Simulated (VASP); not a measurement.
All values below come from PBE GGA, VASP's PBE PAW potentials (set 64) (plane waves; VASP).

Input for VASP

### INCAR
```
SYSTEM = MgSe
PREC = Accurate
ENCUT = 520
EDIFF = 1E-6
NELM = 100
ALGO = Normal
LREAL = .FALSE.
LASPH = .TRUE.
ISMEAR = 0
SIGMA = 0.05
GGA = PE
LMAXMIX = 4
LWAVE = .FALSE.
LCHARG = .TRUE.
```

**KPOINTS**
```
Regular mesh
0
G
8 8 8
0 0 0
```

File POSCAR:
```
MgSe
3.8920630
  0.0000000000   0.7071067799   0.7071067799
  0.7071067799   0.0000000000   0.7071067799
  0.7071067799   0.7071067799   0.0000000000
Mg Se
1 1
Cart
  0.0000000000   0.0000000000   0.0000000000
  0.7071067799   0.7071067799   0.7071067799
```

POTCAR, in this order: Mg Se (PBE.64 set). Program: vasp_std.

The resulting files:

OSZICAR:
```
       N       E                     dE             d eps       ncg     rms          rms(c)
DAV:   1     0.251361772391E+02    0.25136E+02   -0.35658E+03   464   0.799E+02
DAV:   2    -0.681760687044E+01   -0.31954E+02   -0.31406E+02   624   0.104E+02
DAV:   3    -0.779780304832E+01   -0.98020E+00   -0.98020E+00   512   0.247E+01
DAV:   4    -0.780200930645E+01   -0.42063E-02   -0.42063E-02   760   0.190E+00
DAV:   5    -0.780201186269E+01   -0.25562E-05   -0.25562E-05   544   0.301E-02    0.294E+00
DAV:   6    -0.753489754311E+01    0.26711E+00   -0.57043E-01   520   0.351E+00    0.186E+00
DAV:   7    -0.749102570921E+01    0.43872E-01   -0.23402E-01   592   0.241E+00    0.930E-01
DAV:   8    -0.749044927056E+01    0.57644E-03   -0.96373E-03   520   0.717E-01    0.206E-01
DAV:   9    -0.749041228234E+01    0.36988E-04   -0.13044E-04   640   0.858E-02    0.124E-01
DAV:  10    -0.749043272238E+01   -0.20440E-04   -0.17621E-04   552   0.744E-02    0.277E-02
DAV:  11    -0.749042713562E+01    0.55868E-05   -0.23703E-05   512   0.240E-02    0.103E-02
DAV:  12    -0.749042722523E+01   -0.89606E-07   -0.20758E-06   400   0.857E-03
   1 F= -.74904272E+01 E0= -.74904272E+01  d E =-.952491E-11
```

File OUTCAR:
```
------------------------ aborting loop because EDIFF is reached ----------------------------------------
  FORCE on cell =-STRESS in cart. coord.  units (eV):
  Direction    XX          YY          ZZ          XY          YZ          ZX
  --------------------------------------------------------------------------------------
  Total        0.0038235      0.0038235      0.0038235     -0.0000000      0.0000000     -0.0000000
  in kB        0.1469433      0.1469433      0.1469433     -0.0000000      0.0000000     -0.0000000
  external PRESSURE =       0.1469433 kB  Pullay stress =       0.0000000 kB
  volume of cell :       41.69
      direct lattice vectors                 reciprocal lattice vectors
     0.000000000  2.752104135  2.752104135    -0.181679172  0.181679172  0.181679172
     2.752104135  0.000000000  2.752104135     0.181679172 -0.181679172  0.181679172
     2.752104135  2.752104135  0.000000000     0.181679172  0.181679172 -0.181679172
 POSITION                                       TOTAL-FORCE (eV/Angst)
 -----------------------------------------------------------------------------------
      0.00000      0.00000      0.00000        -0.000000     -0.000000      0.000000
      2.75210      2.75210      2.75210         0.000000      0.000000      0.000000
 -----------------------------------------------------------------------------------
    total drift:                               -0.000000     -0.000000      0.000000
  FREE ENERGIE OF THE ION-ELECTRON SYSTEM (eV)
  ---------------------------------------------------
  free  energy   TOTEN  =        -7.4904272252 eV

  energy  without entropy=       -7.4904272252  energy(sigma->0) =       -7.49042723
```
(Selected blocks of OUTCAR.)

File OUTCAR:
```
 val. band max:        2.9854775005   @ k =   0.0000   0.0000   0.0000

 cond. band min:       4.7381347431   @ k =   0.5000   0.5000   0.0000


 Fermi energy:         3.1896177645

 k-point     1 :       0.0000    0.0000    0.0000
  band No.  band energies     occupation
      1      -9.8001      2.00000
      2       2.9855      2.00000
      3       2.9855      2.00000
      4       2.9855      2.00000
      5       5.3901      0.00000
      6      10.4066      0.00000
      7      10.4066      0.00000
      8      10.4066      0.00000

 k-point     2 :       0.1250    0.0000    0.0000
  band No.  band energies     occupation
      1      -9.6740      2.00000
      2       1.7855      2.00000
      3       2.8907      2.00000
      4       2.8907      2.00000
      5       6.3665      0.00000
      6      10.0730      0.00000
      7      10.6142      0.00000
      8      10.6142      0.00000

 k-point     3 :       0.2500    0.0000    0.0000
  band No.  band energies     occupation
      1      -9.3374      2.00000
      2       0.0464      2.00000
      3       2.6848      2.00000
      4       2.6848      2.00000
      5       7.0081      0.00000
      6      10.0136      0.00000
      7      10.0136      0.00000
      8      10.6010      0.00000

 k-point     4 :       0.3750    0.0000    0.0000
  band No.  band energies     occupation
      1      -8.9384      2.00000
      2      -1.2919      2.00000
      3       2.5044      2.00000
      4       2.5044      2.00000
      5       6.8774      0.00000
      6       9.2998      0.00000
      7       9.2998      0.00000
      8      11.4318      0.00000

 k-point     5 :       0.5000    0.0000    0.0000
  band No.  band energies     occupation
      1      -8.7467      2.00000
      2      -1.8087      2.00000
      3       2.4356      2.00000
      4       2.4356      2.00000
      5       6.7765      0.00000
      6       9.0471      0.00000
      7       9.0471      0.00000
...
```

The compound is MgSe in the rock salt structure. It was relaxed first.
